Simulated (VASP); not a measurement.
Given:

```xyz
5
Lattice="3.7285 0.0000 0.0000 -1.8643 3.2290 0.0000 0.0000 0.0000 5.8941" Properties=species:S:1:pos:R:3 pbc="T T T"
Gd     1.8643     1.0763     4.4331
Gd     0.0000     2.1527     1.4610
O      0.0000     0.0000     0.0000
O      1.8643     1.0763     2.0883
O      0.0000     2.1527     3.8058
```

All values below come from PBEsol GGA, VASP's PBE PAW potentials (set 64) (plane waves; VASP 6.6.1). Numerical set-up: 400 eV cut-off, 7×7×4 Γ-centred mesh, Fermi-Dirac smearing of 0.010 eV, potentials Gd O.

At this cut-off the stress carries a Pulay error, which pulls relaxed volumes low. The run has a spin-polarised start. Other spin orders were not tried in this run.

Question: What does the run give for the cell moment, energy per atom (σ→0), pressure?

Answer: 
```json
{
 "cell_moment": "14.00 μB",
 "energy per atom (σ→0)": "-11.453 eV/atom",
 "pressure": "-8.26 GPa"
}
```

Question: Give the moment on each site (PAW-sphere projection).

Answer: 
```csv
site,moment (μB)
Gd1,6.78
Gd2,6.78
O3,0.00
O4,0.00
O5,0.00
```

Total energies compare only between runs with the same potentials, cut-off and functional.

The structure comes from a computed database's Gd2O3 entry (P-3m1); how it stands against other phases isn't given here. The cell was not relaxed at this level.
